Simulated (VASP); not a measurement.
Calculation: r2SCAN meta-GGA, VASP's PBE PAW potentials (set 64) (plane waves; VASP).

VASP ran on this input.

POSCAR:
```
HgS
1
    2.1351588184    -3.6982032295    -0.0000000000
    2.1351588184     3.6982032295     0.0000000000
    0.0000000000    -0.0000000000     9.5539063577
Hg S
3 3
Direct
  0.7326317313   1.0000000000   0.6666670000
  1.0000000000   0.7326317313   0.3333330000
  0.2673682687   0.2673682687   1.0000000000
  0.4794193038   0.0000000000   0.1666670000
  0.0000000000   0.4794193038   0.8333330000
  0.5205806962   0.5205806962   0.5000000000
```

**KPOINTS**
```
Automatic mesh
0
Gamma
6 6 2
0 0 0
```

**INCAR**
```
IBRION = 2
PREC = Accurate
NELM = 100
LWAVE = .FALSE.
ALGO = Normal   ! blocked Davidson
LREAL = .FALSE.   ! projection in real space or not
LCHARG = .FALSE.
SYSTEM = HgS
ENCUT = 400   ! plane-wave cut-off (eV)
LMAXMIX = 6
METAGGA = R2SCAN
SIGMA = 0.05   ! width (eV)
ISMEAR = 0
LMIXTAU = .TRUE.
ISIF = 3
EDIFFG = -0.02
EDIFF = 1E-6   ! SCF stop (eV)
LASPH = .TRUE.   ! aspherical one-centre terms
NSW = 60
```

POTCAR, in this order: Hg S (PBE.64 set). Program: vasp_std.

Output

OUTCAR:
```
 ion  position               nearest neighbor table
   1  0.733  0.000  0.667-   5 2.39   6 2.39   5 3.21   6 3.21   3 3.75   2 3.75
   2  0.000  0.733  0.333-   4 2.39   6 2.39   4 3.21   6 3.21   3 3.75   1 3.75
   3  0.267  0.267  0.000-   4 2.39   5 2.39   5 3.21   4 3.21   2 3.75   1 3.75
   4  0.479  0.000  0.167-   2 2.39   3 2.39   2 3.21   3 3.21
   5  0.000  0.479  0.833-   1 2.39   3 2.39   1 3.21   3 3.21
   6  0.521  0.521  0.500-   1 2.39   2 2.39   1 3.21   2 3.21
  LATTYP: Found a hexagonal cell.
 ALAT       =     4.2703173543
 C/A-ratio  =     2.2372825167
 Subroutine PRICEL returns:
 Original cell was already a primitive cell.
 Subroutine GETGRP returns: Found  6 space group operations
The static configuration has the point symmetry C_2 .
 The point group associated with its full space group is D_3 .
The dynamic configuration has the point symmetry C_2 .
 Subroutine INISYM returns: Found  6 space group operations
 Subroutine IBZKPT returns following result:
 Found     14 irreducible k-points:

 Following reciprocal coordinates:
            Coordinates               Weight
  0.000000  0.000000  0.000000      1.000000
  0.166667 -0.000000  0.000000      6.000000
  0.333333 -0.000000  0.000000      6.000000
  0.500000 -0.000000  0.000000      3.000000
  0.166667  0.166667  0.000000      6.000000
  0.333333  0.166667  0.000000     12.000000
  0.333333  0.333333  0.000000      2.000000
  0.000000  0.000000  0.500000      1.000000
  0.166667 -0.000000  0.500000      6.000000
  0.333333 -0.000000  0.500000      6.000000
  0.500000 -0.000000  0.500000      3.000000
  0.166667  0.166667  0.500000      6.000000
  0.333333  0.166667  0.500000     12.000000
  0.333333  0.333333  0.500000      2.000000
   k-points           NKPTS =     14   k-points in BZ     NKDIM =     14   number of bands    NBANDS=     32
   number of dos      NEDOS =    301   number of ions     NIONS =      6
   total plane-waves  NPLWV =  50176
   dimension x,y,z NGX =    28 NGY =   28 NGZ =   64
...
```

OSZICAR:
```
...
DAV:  11    -0.173385891491E+03   -0.18547E-05   -0.14768E-08   496   0.109E-03    0.251E-04
DAV:  12    -0.173385889939E+03    0.15518E-05   -0.11686E-08   496   0.930E-04    0.108E-04
DAV:  13    -0.173385890974E+03   -0.10346E-05   -0.36398E-09   488   0.507E-04    0.280E-05
DAV:  14    -0.173385890623E+03    0.35051E-06   -0.72746E-10   496   0.188E-04
   2 F= -.17338589E+03 E0= -.17338589E+03  d E =-.765515E-04
       N       E                     dE             d eps       ncg     rms          rms(c)
DAV:   1    -0.173386754220E+03   -0.86325E-03   -0.76658E-02   920   0.171E+00    0.254E-01
DAV:   2    -0.173386023341E+03    0.73088E-03   -0.27583E-03  1000   0.471E-01    0.986E-02
DAV:   3    -0.173386021448E+03    0.18935E-05   -0.23528E-04  1016   0.108E-01    0.860E-02
DAV:   4    -0.173385907381E+03    0.11407E-03   -0.99748E-05   928   0.705E-02    0.250E-02
DAV:   5    -0.173385954895E+03   -0.47515E-04   -0.13669E-04   896   0.933E-02    0.990E-03
DAV:   6    -0.173386004167E+03   -0.49272E-04   -0.30189E-05   912   0.412E-02    0.495E-03
DAV:   7    -0.173386005882E+03   -0.17151E-05   -0.27852E-06   744   0.126E-02    0.287E-03
DAV:   8    -0.173386004263E+03    0.16189E-05   -0.20566E-06   696   0.108E-02    0.955E-04
DAV:   9    -0.173386006600E+03   -0.23367E-05   -0.30770E-07   496   0.411E-03    0.528E-04
DAV:  10    -0.173386004826E+03    0.17736E-05   -0.11504E-07   488   0.296E-03    0.325E-04
DAV:  11    -0.173386005577E+03   -0.75104E-06   -0.15316E-08   472   0.946E-04
   3 F= -.17338601E+03 E0= -.17338601E+03  d E =-.191505E-03
       N       E                     dE             d eps       ncg     rms          rms(c)
DAV:   1    -0.173386235734E+03   -0.23091E-03   -0.30765E-02   896   0.946E-01    0.686E-02
DAV:   2    -0.173386200584E+03    0.35151E-04   -0.26293E-04   992   0.127E-01    0.352E-02
DAV:   3    -0.173386209365E+03   -0.87812E-05   -0.50758E-05   952   0.525E-02    0.210E-02
DAV:   4    -0.173386176406E+03    0.32959E-04   -0.33746E-05   904   0.456E-02    0.655E-03
DAV:   5    -0.173386188270E+03   -0.11864E-04   -0.49487E-05   896   0.522E-02    0.419E-03
DAV:   6    -0.173386206014E+03   -0.17744E-04   -0.63320E-06   816   0.181E-02    0.233E-03
DAV:   7    -0.173386206701E+03   -0.68758E-06   -0.31490E-07   608   0.408E-03
   4 F= -.17338621E+03 E0= -.17338621E+03  d E =-.201124E-03
       N       E                     dE             d eps       ncg     rms          rms(c)
DAV:   1    -0.173386943587E+03   -0.73757E-03   -0.27674E-01   896   0.284E+00    0.206E-01
DAV:   2    -0.173386623244E+03    0.32034E-03   -0.23692E-03   992   0.383E-01    0.106E-01
DAV:   3    -0.173386699121E+03   -0.75877E-04   -0.45353E-04   928   0.157E-01    0.632E-02
DAV:   4    -0.173386422705E+03    0.27642E-03   -0.30510E-04   896   0.137E-01    0.197E-02
DAV:   5    -0.173386515675E+03   -0.92970E-04   -0.44888E-04   896   0.157E-01    0.126E-02
DAV:   6    -0.173386683205E+03   -0.16753E-03   -0.56835E-05   896   0.538E-02    0.702E-03
DAV:   7    -0.173386689715E+03   -0.65097E-05   -0.27417E-06   848   0.117E-02    0.336E-03
DAV:   8    -0.173386692980E+03   -0.32652E-05   -0.21687E-06   704   0.119E-02    0.886E-04
DAV:   9    -0.173386693702E+03   -0.72142E-06   -0.40096E-07   512   0.497E-03
   5 F= -.17338669E+03 E0= -.17338669E+03  d E =-.688124E-03
       N       E                     dE             d eps       ncg     rms          rms(c)
DAV:   1    -0.173388109717E+03   -0.14167E-02   -0.11056E+00   896   0.567E+00    0.412E-01
DAV:   2    -0.173386854846E+03    0.12549E-02   -0.94404E-03   992   0.769E-01    0.212E-01
DAV:   3    -0.173387149486E+03   -0.29464E-03   -0.17735E-03   928   0.309E-01    0.127E-01
DAV:   4    -0.173386066292E+03    0.10832E-02   -0.12022E-03   896   0.272E-01    0.393E-02
DAV:   5    -0.173386401431E+03   -0.33514E-03   -0.17989E-03   896   0.314E-01    0.249E-02
DAV:   6    -0.173387086700E+03   -0.68527E-03   -0.22851E-04   896   0.108E-01    0.140E-02
DAV:   7    -0.173387113613E+03   -0.26914E-04   -0.11073E-05  1056   0.233E-02    0.698E-03
DAV:   8    -0.173387129370E+03   -0.15757E-04   -0.85886E-06   880   0.233E-02    0.180E-03
DAV:   9    -0.173387131467E+03   -0.20972E-05   -0.13761E-06   616   0.961E-03    0.121E-03
DAV:  10    -0.173387130412E+03    0.10549E-05   -0.11183E-06   560   0.962E-03    0.599E-04
DAV:  11    -0.173387132041E+03   -0.16283E-05   -0.50819E-07   544   0.644E-03    0.229E-04
DAV:  12    -0.173387131952E+03    0.89105E-07   -0.53627E-08   448   0.193E-03
   6 F= -.17338713E+03 E0= -.17338713E+03  d E =-.112637E-02
       N       E                     dE             d eps       ncg     rms          rms(c)
DAV:   1    -0.173387149820E+03   -0.17779E-04   -0.14541E-02   896   0.649E-01    0.468E-02
DAV:   2    -0.173387133865E+03    0.15955E-04   -0.12329E-04  1000   0.868E-02    0.241E-02
DAV:   3    -0.173387138243E+03   -0.43773E-05   -0.24148E-05   920   0.361E-02    0.143E-02
DAV:   4    -0.173387122009E+03    0.16234E-04   -0.15951E-05   896   0.313E-02    0.446E-03
DAV:   5    -0.173387127987E+03   -0.59780E-05   -0.23415E-05   896   0.358E-02    0.288E-03
DAV:   6    -0.173387136125E+03   -0.81385E-05   -0.30074E-06   672   0.125E-02    0.160E-03
DAV:   7    -0.173387136456E+03   -0.33074E-06   -0.16401E-07   496   0.304E-03
   7 F= -.17338714E+03 E0= -.17338714E+03  d E =-.113088E-02
       N       E                     dE             d eps       ncg     rms          rms(c)
DAV:   1    -0.173387067977E+03    0.68149E-04   -0.15026E-01   896   0.198E+00    0.107E-01
DAV:   2    -0.173387235761E+03   -0.16778E-03   -0.13159E-03  1016   0.249E-01    0.507E-02
DAV:   3    -0.173387293679E+03   -0.57918E-04   -0.10938E-04   928   0.779E-02    0.360E-02
DAV:   4    -0.173387175462E+03    0.11822E-03   -0.10628E-04   912   0.749E-02    0.134E-02
DAV:   5    -0.173387245687E+03   -0.70225E-04   -0.14264E-04   904   0.867E-02    0.607E-03
DAV:   6    -0.173387289041E+03   -0.43354E-04   -0.29425E-05   904   0.377E-02    0.246E-03
DAV:   7    -0.173387290939E+03   -0.18978E-05   -0.17497E-06   752   0.947E-03    0.118E-03
DAV:   8    -0.173387290285E+03    0.65390E-06   -0.55919E-07   560   0.581E-03
   8 F= -.17338729E+03 E0= -.17338729E+03  d E =-.153828E-03
       N       E                     dE             d eps       ncg     rms          rms(c)
DAV:   1    -0.173386108281E+03    0.11827E-02   -0.90235E-01   896   0.486E+00    0.260E-01
DAV:   2    -0.173387115202E+03   -0.10069E-02   -0.78918E-03  1000   0.606E-01    0.123E-01
DAV:   3    -0.173387437979E+03   -0.32278E-03   -0.66877E-04   920   0.194E-01    0.874E-02
DAV:   4    -0.173386735200E+03    0.70278E-03   -0.66430E-04   928   0.189E-01    0.324E-02
DAV:   5    -0.173387130354E+03   -0.39515E-03   -0.89834E-04   904   0.219E-01    0.148E-02
DAV:   6    -0.173387431350E+03   -0.30100E-03   -0.18347E-04   904   0.950E-02    0.606E-03
DAV:   7    -0.173387435480E+03   -0.41294E-05   -0.10557E-05   984   0.233E-02    0.298E-03
DAV:   8    -0.173387436395E+03   -0.91547E-06   -0.32409E-06   720   0.149E-02
   9 F= -.17338744E+03 E0= -.17338744E+03  d E =-.299939E-03
       N       E                     dE             d eps       ncg     rms          rms(c)
DAV:   1    -0.173387400377E+03    0.35103E-04   -0.23702E-01   896   0.254E+00    0.169E-01
DAV:   2    -0.173387528079E+03   -0.12770E-03   -0.24527E-03   912   0.376E-01    0.612E-02
DAV:   3    -0.173387606545E+03   -0.78465E-04   -0.17728E-04   952   0.104E-01    0.513E-02
DAV:   4    -0.173387383727E+03    0.22282E-03   -0.20710E-04   928   0.103E-01    0.227E-02
DAV:   5    -0.173387557671E+03   -0.17394E-03   -0.23122E-04   904   0.112E-01    0.942E-03
DAV:   6    -0.173387613511E+03   -0.55840E-04   -0.32192E-05   896   0.392E-02    0.492E-03
DAV:   7    -0.173387613222E+03    0.28910E-06   -0.26558E-06   792   0.121E-02
  10 F= -.17338761E+03 E0= -.17338761E+03  d E =-.176827E-03
```

OUTCAR:
```
------------------------ aborting loop because EDIFF is reached ----------------------------------------
  FORCE on cell =-STRESS in cart. coord.  units (eV):
  Direction    XX          YY          ZZ          XY          YZ          ZX
  --------------------------------------------------------------------------------------
  Total        0.1138464      0.1138464     -0.0247121      0.0000000     -0.0000000      0.0000000
  in kB        1.2098320      1.2098318     -0.2626128      0.0000000     -0.0000000      0.0000000
  external PRESSURE =       0.7190170 kB  Pullay stress =       0.0000000 kB
  volume of cell :      150.77
      direct lattice vectors                 reciprocal lattice vectors
     2.123630847 -3.678236203 -0.000000000     0.235445817 -0.135934718 -0.000000000
     2.123630847  3.678236203  0.000000000     0.235445817  0.135934718 -0.000000000
     0.000000000  0.000000000  9.650639402     0.000000000 -0.000000000  0.103620077
 POSITION                                       TOTAL-FORCE (eV/Angst)
 -----------------------------------------------------------------------------------
      1.56753     -2.71505      6.43376         0.005592     -0.009686      0.000000
      1.56753      2.71505      3.21688         0.005592      0.009686     -0.000000
      1.11219      0.00000      0.00000        -0.011184      0.000000     -0.000000
      3.13781      1.92162      1.60844        -0.002993      0.005185      0.000000
      3.13781     -1.92162      8.04220        -0.002993     -0.005185     -0.000000
      2.21889      0.00000      4.82532         0.005987      0.000000     -0.000000
 -----------------------------------------------------------------------------------
    total drift:                               -0.001473     -0.001665     -0.000001
  FREE ENERGIE OF THE ION-ELECTRON SYSTEM (eV)
  ---------------------------------------------------
  free  energy   TOTEN  =      -173.3876132223 eV

  energy  without entropy=     -173.3876132223  energy(sigma->0) =     -173.38761322

 reached required accuracy - stopping structural energy minimisation
```
(Selected blocks of OUTCAR.)

**CONTCAR**
```
HgS
   1.00000000000000
     2.1236308472426635   -3.6782362030353286   -0.0000000000000000
     2.1236308472426635    3.6782362030353286    0.0000000000000000
     0.0000000000000000    0.0000000000000000    9.6506394015932031
  Hg              S
     3     3
Direct
     0.7381390789065146    0.0000000000010386    0.6666669999999968
     0.0000000000010386    0.7381390789065146    0.3333330000000032
     0.2618609210924469    0.2618609210924469    0.0000000000000000
     0.4775705834279173    0.9999999999996129    0.1666669999999968
     0.9999999999996129    0.4775705834279173    0.8333330000000032
     0.5224294165724698    0.5224294165724698    0.5000000000000000
```

The compound is HgS in the cinnabar structure. This run relaxes it. Symmetry was kept, so distortions that lower it aren't found. The start is the result of an earlier pass.
